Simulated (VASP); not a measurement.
# TaAlO3 (R-3) in VASP: notebook

Runs on TaAlO3. Level: PBE. Tasks: equation of state.

Program: VASP 6.6.1. These are calculated values, not measurements. Logs are shortened: lines on timing, memory, paths and dates and some standing lists are left out, and cuts for length are marked.

### Step 1. The structure

The structure is trigonal, space group R-3 (No. 148). Conventional cell: a = 4.880 Å, b = 4.880 Å, c = 15.023 Å, α = 90.00°, β = 90.00°, γ = 120.00°. Ta (site symmetry 3) has 6 O at 2.15 to 2.17 Å as nearest neighbours. Around Al (site symmetry 3) lie 6 O at 1.86 to 2.00 Å. O (site symmetry 1) has 2 Al at 1.86 to 2.00 Å as nearest neighbours.

The cell was built by a generator and needn't be a form met in nature.

### Step 2. Equation of state, PBE, 10.33 Å³/atom

Input file INCAR:

```
SYSTEM = TaAlO3
PREC = Accurate
ENCUT = 520
EDIFF = 1E-6
ISMEAR = 0
SIGMA = 0.1
LREAL = .FALSE.
LASPH = .TRUE.
NELM = 100
ALGO = Normal
ISIF = 4
LWAVE = .FALSE.
LCHARG = .FALSE.
GGA = PE
IBRION = 2
NSW = 30
EDIFFG = -0.02
KPAR = 4
```

Input file KPOINTS:

```
Automatic mesh
0
G
  8 8 8
  0 0 0
```

Input file POSCAR:

```
TaAlO3
1.0
    2.4399670000      1.4087160000      5.0076100000
   -2.4399670000      1.4087160000      5.0076100000
    0.0000000000     -2.8174320000      5.0076100000
Ta Al O
2 2 6
Direct
    0.6572300000      0.6572300000      0.6572300000
    0.3427700000      0.3427700000      0.3427700000
    0.8463930000      0.8463930000      0.8463930000
    0.1536070000      0.1536070000      0.1536070000
    0.9362760000      0.2233330000      0.5593570000
    0.5593570000      0.9362760000      0.2233330000
    0.2233330000      0.5593570000      0.9362760000
    0.0637240000      0.7766670000      0.4406430000
    0.4406430000      0.0637240000      0.7766670000
    0.7766670000      0.4406430000      0.0637240000
```

Potentials or basis: VASP PAW PBE potentials, release 64 (Ta_pv, Al, O).

Started as:

```console
$ cat potpaw_PBE.64/Ta_pv/POTCAR potpaw_PBE.64/Al/POTCAR potpaw_PBE.64/O/POTCAR > POTCAR
$ mpirun -np 4 vasp_std > vasp.out
```

OUTCAR:

```text
SYSTEM = TaAlO3
   PREC = Accurate
   ENCUT = 520
   EDIFF = 1E-6
   ISMEAR = 0
   LREAL = .FALSE.
   LASPH = .TRUE.
   NELM = 100
   ISIF = 4
   GGA = PE
   IBRION = 2
   NSW = 30
   EDIFFG = -0.02

 ion  position               nearest neighbor table
   1  0.657  0.657  0.657-   5 2.15   6 2.15   7 2.15   9 2.17  10 2.17   8 2.17   2 2.83   2 2.83
                             2 2.83   3 2.84
   2  0.343  0.343  0.343-   8 2.15   9 2.15  10 2.15   6 2.17   7 2.17   5 2.17   1 2.83   1 2.83
                             1 2.83   4 2.84
   3  0.846  0.846  0.846-   7 1.86   6 1.86   5 1.86   9 2.00  10 2.00   8 2.00   1 2.84   4 2.84
                             4 2.84   4 2.84
   4  0.154  0.154  0.154-  10 1.86   9 1.86   8 1.86   6 2.00   7 2.00   5 2.00   2 2.84   3 2.84
                             3 2.84   3 2.84
   5  0.936  0.223  0.559-   3 1.86   4 2.00   1 2.15   2 2.17
   6  0.559  0.936  0.223-   3 1.86   4 2.00   1 2.15   2 2.17
   7  0.223  0.559  0.936-   3 1.86   4 2.00   1 2.15   2 2.17
   8  0.064  0.777  0.441-   4 1.86   3 2.00   2 2.15   1 2.17
   9  0.441  0.064  0.777-   4 1.86   3 2.00   2 2.15   1 2.17
  10  0.777  0.441  0.064-   4 1.86   3 2.00   2 2.15   1 2.17

  LATTYP: Found a trigonal (rhomboedric) cell.
 ALAT       =     5.7457878173
 COS(alpha) =     0.6393392399

  Lattice vectors:

 A1 = (   2.4399670000,   1.4087160000,   5.0076100000)
 A2 = (  -2.4399670000,   1.4087160000,   5.0076100000)
 A3 = (   0.0000000000,  -2.8174320000,   5.0076100000)

Analysis of symmetry for initial positions (statically):
=====================================================================
 Subroutine PRICEL returns:
 Original cell was already a primitive cell.

 Routine SETGRP: Setting up the symmetry group for a
 trigonal (rhombohedral) supercell.

 Subroutine GETGRP returns: Found  6 space group operations
 (whereof  6 operations were pure point group operations)
 out of a pool of 12 trial point group operations.

The static configuration has the point symmetry S_6 .

Analysis of symmetry for dynamics (positions and initial velocities):
=====================================================================
 Subroutine PRICEL returns:
 Original cell was already a primitive cell.

 Routine SETGRP: Setting up the symmetry group for a
 trigonal (rhombohedral) supercell.

 Subroutine GETGRP returns: Found  6 space group operations
 (whereof  6 operations were pure point group operations)
 out of a pool of 12 trial point group operations.

The dynamic configuration has the point symmetry S_6 .

 Subroutine INISYM returns: Found  6 space group operations
 (whereof  6 operations are pure point group operations),
 and found     1 'primitive' translations

----------------------------------------------------------------------------------------

                                     Primitive cell

  volume of cell :     103.2736

  direct lattice vectors                    reciprocal lattice vectors
     2.439967000  1.408716000  5.007610000     0.204920804  0.118311048  0.066565354
    -2.439967000  1.408716000  5.007610000    -0.204920804  0.118311048  0.066565354
     0.000000000 -2.817432000  5.007610000     0.000000000 -0.236622097  0.066565354

  length of vectors
     5.745787817  5.745787817  5.745788108     0.245806807  0.245806807  0.245806759

  position of ions in fractional coordinates (direct lattice)
     0.657230000  0.657230000  0.657230000
     0.342770000  0.342770000  0.342770000
     0.846393000  0.846393000  0.846393000
     0.153607000  0.153607000  0.153607000
     0.936276000  0.223333000  0.559357000
     0.559357000  0.936276000  0.223333000
     0.223333000  0.559357000  0.936276000
     0.063724000  0.776667000  0.440643000
     0.440643000  0.063724000  0.776667000
     0.776667000  0.440643000  0.063724000

  ion indices of the primitive-cell ions
   primitive index   ion index
                 1           1
                 2           2
                 3           3
                 4           4
                 5           5
                 6           6
                 7           7
                 8           8
                 9           9
                10          10

----------------------------------------------------------------------------------------

 KPOINTS: Automatic mesh

Automatic generation of k-mesh.
 Grid dimensions read from file:
 generate k-points for:    8    8    8

 Generating k-lattice:

  Cartesian coordinates                     Fractional coordinates (reciprocal lattice)
     0.025615101  0.014788881  0.008320669     0.125000000 -0.000000000 -0.000000000
    -0.025615101  0.014788881  0.008320669    -0.000000000  0.125000000 -0.000000000
     0.000000000 -0.029577762  0.008320669    -0.000000000 -0.000000000  0.125000000

  Length of vectors
     0.030725851  0.030725851  0.030725845

  Shift w.r.t. Gamma in fractional coordinates (k-lattice)
     0.000000000  0.000000000  0.000000000

 Subroutine IBZKPT returns following result:
 ===========================================

 Found     90 irreducible k-points:

 Following reciprocal coordinates:
            Coordinates               Weight
  0.000000  0.000000  0.000000      1.000000
  0.125000 -0.000000 -0.000000      6.000000
  0.250000 -0.000000 -0.000000      6.000000
  0.375000 -0.000000  0.000000      6.000000
  0.500000 -0.000000 -0.000000      3.000000
  0.125000  0.125000  0.000000      6.000000
[... 16 lines left out ...]
 -0.375000  0.250000 -0.000000      6.000000
  0.375000 -0.000000 -0.250000      6.000000
 [... further k-points ...]
   k-points           NKPTS =     90   k-points in BZ     NKDIM =     90   number of bands    NBANDS=     38
   number of dos      NEDOS =    301   number of ions     NIONS =     10
   total plane-waves  NPLWV = 110592
   dimension x,y,z NGX =    48 NGY =   48 NGZ =   48
   dimension x,y,z NGXF=    96 NGYF=   96 NGZF=   96
   ions per type =               2   2   6
   NGX,Y,Z   is equivalent  to a cutoff of  13.89, 13.89, 13.89 a.u.
   NGXF,Y,Z  is equivalent  to a cutoff of  27.78, 27.78, 27.78 a.u.
 SYSTEM =  TaAlO3
   PREC   = accura    normal or accurate (medium, high low for compatibility)
   ISTART =      0    job   : 0-new  1-cont  2-samecut
   ICHARG =      2    charge: 1-file 2-atom 10-const
   ISPIN  =      1    spin polarized calculation?
   LNONCOLLINEAR =      F non collinear calculations
   LSORBIT =      F    spin-orbit coupling
   LASPH  =      T    aspherical Exc in radial PAW
   ENCUT  =  520.0 eV  38.22 Ry    6.18 a.u.  10.68 10.68 10.68*2*pi/ulx,y,z
   NELM   =    100;   NELMIN=  2; NELMDL= -5     # of ELM steps
   EDIFF  = 0.1E-05   stopping-criterion for ELM
   LREAL  =      F    real-space projection
   EDIFFG = -.2E-01   stopping-criterion for IOM
   NSW    =     30    number of steps for IOM
   IBRION =      2    ionic relax: 0-MD 1-quasi-New 2-CG
   NFREE  =      1    steps in history (QN), initial steepest desc. (CG)
   ISIF   =      4    stress and relaxation
   ISYM   =      2    0-nonsym 1-usesym 2-fastsym
   POTIM  = 0.5000    time-step for ionic-motion
   TEBEG  =    0.0;   TEEND  =   0.0 temperature during run
   PSTRESS=    0.0 pullay stress
   NELECT =      64.0000    total number of electrons
   NUPDOWN=      -1.0000    fix difference up-down
   EMIN   =  10.00;   EMAX   =-10.00  energy-range for DOS
   EFERMI =   0.00;   METHOD = LEGACY
   ISMEAR =     0;   SIGMA  =   0.10  broadening in eV -4-tet -1-fermi 0-gaus
   EFERMI_NEDOS =   21; number of points for ismear=-14 and -15
   IALGO  =     38    algorithm
   IMIX   =      4    mixing-type and parameters
     AMIX     =   0.40;   BMIX     =  1.00
     AMIX_MAG =   1.60;   BMIX_MAG =  1.00
  volume/ion in A,a.u.               =      10.33        69.69
  Fermi-wavevector in a.u.,A,eV,Ry     =   1.395742  2.637570 26.505447  1.948095
  Thomas-Fermi vector in A             =   2.519164
   LORBIT       =      0    0 simple, 1 ext, 2 COOP (PROOUT), +10 PAW based schemes
   GGA     = PE    functional components
   LHFCALC =     F    Hartree Fock is set to
   AEXX    =    0.0000 exact exchange contribution
   IVDW    =     0    specifies the selected vdW correction
   LEPSILON=     F    determine dielectric tensor
   LRPA    =     F    only Hartree local field effects (RPA)
 conjugate gradient relaxation of ions
 non-spin polarized calculation
 Gauss-broadening in eV      SIGMA  =   0.10
  energy-cutoff  :      520.00
  volume of cell :      103.27
 maximum number of plane-waves:      2796
 NGX is ok and might be reduce to    48
   NGX = 21   NGY = 21   NGZ = 21

 number of electron      63.9999995 magnetization

 Free energy of the ion-electron system (eV)
  ---------------------------------------------------
  ext. energy  EPLUGINS =         0.00000000
  ---------------------------------------------------
  free energy    TOTEN  =       -85.55622454 eV

  energy without entropy =      -85.53212274  energy(sigma->0) =      -85.54417364

 E-fermi :   7.3948     XC(G=0): -11.7286

 val. band max:        7.3936310212   @ k =   0.5000   0.3750   0.0000
 cond. band min:       7.4073443955   @ k =  -0.2500  -0.3750   0.1250
 fundamental gap:      0.0137133743
 Fermi energy:         7.3948046657

 k-point     1 :       0.0000    0.0000    0.0000
  band No.  band energies     occupation
      1     -28.2537      2.00000
      2     -28.2537      2.00000
      3     -28.1384      2.00000
      4     -27.9124      2.00000
      5     -27.6357      2.00000
      6     -27.6357      2.00000
[... 30 lines left out ...]
     37      10.8867      0.00000
     38      12.0602      0.00000
[... 941 lines left out ...]
     37      11.4855      0.00000
     38      11.7974      0.00000

 [... further k-points ...]

------------------------ aborting loop because EDIFF is reached ----------------------------------------

  FORCE on cell =-STRESS in cart. coord.  units (eV):
  Direction    XX          YY          ZZ          XY          YZ          ZX
  --------------------------------------------------------------------------------------
  -------------------------------------------------------------------------------------
  Total       -0.0053972     -0.0053972     -0.0094335      0.0000002      0.0000000      0.0000000
  in kB       -0.0837314     -0.0837315     -0.1463501      0.0000030      0.0000000      0.0000000
  external PRESSURE =      -0.1046043 kB  Pullay stress =       0.0000000 kB

 VOLUME and BASIS-vectors are now :
 -----------------------------------------------------------------------------
  energy-cutoff  :      520.00
  volume of cell :      103.27
      direct lattice vectors                 reciprocal lattice vectors
     2.439967000  1.408716000  5.007610000     0.204920804  0.118311048  0.066565354
    -2.439967000  1.408716000  5.007610000    -0.204920804  0.118311048  0.066565354
     0.000000000 -2.817432000  5.007610000     0.000000000 -0.236622097  0.066565354

 POSITION                                       TOTAL-FORCE (eV/Angst)
 -----------------------------------------------------------------------------------
      0.00000      0.00000      9.87345        -0.000000      0.000000      0.004238
      0.00000      0.00000      5.14938        -0.000000     -0.000000     -0.004238
      0.00000      0.00000     12.71522        -0.000000     -0.000000      0.000585
      0.00000      0.00000      2.30761        -0.000000      0.000000     -0.000585
      1.73956      0.05761      8.60791        -0.000858     -0.000019     -0.000214
     -0.91967      1.47770      8.60791         0.000446     -0.000733     -0.000214
     -0.81989     -1.53531      8.60791         0.000412      0.000753     -0.000214
     -1.73956     -0.05761      6.41492         0.000858      0.000019      0.000214
      0.91967     -1.47770      6.41492        -0.000446      0.000733      0.000214
      0.81989      1.53531      6.41492        -0.000412     -0.000753      0.000214
 -----------------------------------------------------------------------------------
    total drift:                               -0.000000     -0.000000      0.000000

  FREE ENERGIE OF THE ION-ELECTRON SYSTEM (eV)
  ---------------------------------------------------
  free  energy   TOTEN  =       -85.5562245379 eV

  energy  without entropy=      -85.5321227440  energy(sigma->0) =      -85.54417364

 reached required accuracy - stopping structural energy minimisation
```

Run time: 2.2 min. Hardware: 4 MPI ranks of Intel Xeon Platinum 8488C (Sapphire Rapids), shared host; peak memory 0.52 GiB.

What came out:

* Free energy: -85.5562 eV
* Pressure: 0.0 GPa
* Largest force: 0.004 eV/Å
* Band gap on the k mesh: none (metal or under the smearing width)

### Step 3. Equation of state, PBE, 10.02 Å³/atom (volume scaled by 0.97)

INCAR is that of step 2.

KPOINTS is that of step 2.

Edit POSCAR of step 2 so:

```diff
@@ -2,5 +2,5 @@
 1.0
-    2.4399670000      1.4087160000      5.0076100000
-   -2.4399670000      1.4087160000      5.0076100000
-    0.0000000000     -2.8174320000      5.0076100000
+    2.4153191835      1.3944855725      4.9570246223
+   -2.4153191835      1.3944855725      4.9570246223
+    0.0000000000     -2.7889711451      4.9570246223
 Ta Al O
```

Potentials or basis: VASP PAW PBE potentials, release 64 (Ta_pv, Al, O).

Started as:

```console
$ cat potpaw_PBE.64/Ta_pv/POTCAR potpaw_PBE.64/Al/POTCAR potpaw_PBE.64/O/POTCAR > POTCAR
$ mpirun -np 4 vasp_std > vasp.out
```

It took 4 min on 4 MPI ranks of Intel Xeon Platinum 8488C (Sapphire Rapids), shared host; peak memory 0.46 GiB.

It converged, with:

| Property | Result |
| --- | --- |
| Free energy | -85.4812 eV |
| Pressure | 7.5 GPa |
| Largest force | 0.019 eV/Å |
| Band gap on the k mesh | none (metal or under the smearing width) |

### Step 4. Equation of state, PBE, 10.64 Å³/atom (volume scaled by 1.03)

INCAR is that of step 3.

KPOINTS is that of step 3.

Edit POSCAR of step 3 so:

```diff
@@ -2,5 +2,5 @@
 1.0
-    2.4153191835      1.3944855725      4.9570246223
-   -2.4153191835      1.3944855725      4.9570246223
-    0.0000000000     -2.7889711451      4.9570246223
+    2.4641266603      1.4226645903      5.0571935217
+   -2.4641266603      1.4226645903      5.0571935217
+    0.0000000000     -2.8453291806      5.0571935217
 Ta Al O
```

Started as:

```console
$ cat potpaw_PBE.64/Ta_pv/POTCAR potpaw_PBE.64/Al/POTCAR potpaw_PBE.64/O/POTCAR > POTCAR
$ mpirun -np 4 vasp_std > vasp.out
```

Wall time 5.5 min (4 MPI ranks of Intel Xeon Platinum 8488C (Sapphire Rapids), shared host); peak memory 0.54 GiB.

It converged, with:

```yaml
Free_energy: -85.4971 eV
Pressure: -6.4 GPa
Largest_force: 0.010 eV/Å
Band_gap_on_the_k_mesh: none (metal or under the smearing width)
```

### Step 5. Equation of state, PBE, 9.71 Å³/atom (volume scaled by 0.94)

INCAR is that of step 4.

KPOINTS is that of step 4.

Edit POSCAR of step 4 so:

```diff
@@ -2,5 +2,5 @@
 1.0
-    2.4641266603      1.4226645903      5.0571935217
-   -2.4641266603      1.4226645903      5.0571935217
-    0.0000000000     -2.8453291806      5.0571935217
+    2.3901577789      1.3799586247      4.9053851939
+   -2.3901577789      1.3799586247      4.9053851939
+    0.0000000000     -2.7599172495      4.9053851939
 Ta Al O
```

Started as:

```console
$ cat potpaw_PBE.64/Ta_pv/POTCAR potpaw_PBE.64/Al/POTCAR potpaw_PBE.64/O/POTCAR > POTCAR
$ mpirun -np 4 vasp_std > vasp.out
```

Wall time 5.6 min (4 MPI ranks of Intel Xeon Platinum 8488C (Sapphire Rapids), shared host); peak memory 0.46 GiB.

It converged, with:

| Property | Result |
| --- | --- |
| Free energy | -85.2486 eV |
| Pressure | 16.3 GPa |
| Largest force | 0.007 eV/Å |
| Band gap on the k mesh | none (metal or under the smearing width) |

### Step 6. Equation of state, PBE, 10.95 Å³/atom (volume scaled by 1.06)

INCAR is that of step 5.

KPOINTS is that of step 5.

Edit POSCAR of step 5 so:

```diff
@@ -2,5 +2,5 @@
 1.0
-    2.3901577789      1.3799586247      4.9053851939
-   -2.3901577789      1.3799586247      4.9053851939
-    0.0000000000     -2.7599172495      4.9053851939
+    2.4878216395      1.4363448968      5.1058233657
+   -2.4878216395      1.4363448968      5.1058233657
+    0.0000000000     -2.8726897935      5.1058233657
 Ta Al O
```

Potentials or basis: VASP PAW PBE potentials, release 64 (Ta_pv, Al, O).

Started as:

```console
$ cat potpaw_PBE.64/Ta_pv/POTCAR potpaw_PBE.64/Al/POTCAR potpaw_PBE.64/O/POTCAR > POTCAR
$ mpirun -np 4 vasp_std > vasp.out
```

It took 8.6 min on 4 MPI ranks of Intel Xeon Platinum 8488C (Sapphire Rapids), shared host; peak memory 0.54 GiB.

Results (log left out):

- Free energy: -85.3240 eV
- Pressure: -11.8 GPa
- Largest force: 0.010 eV/Å
- Band gap on the k mesh: none (metal or under the smearing width)
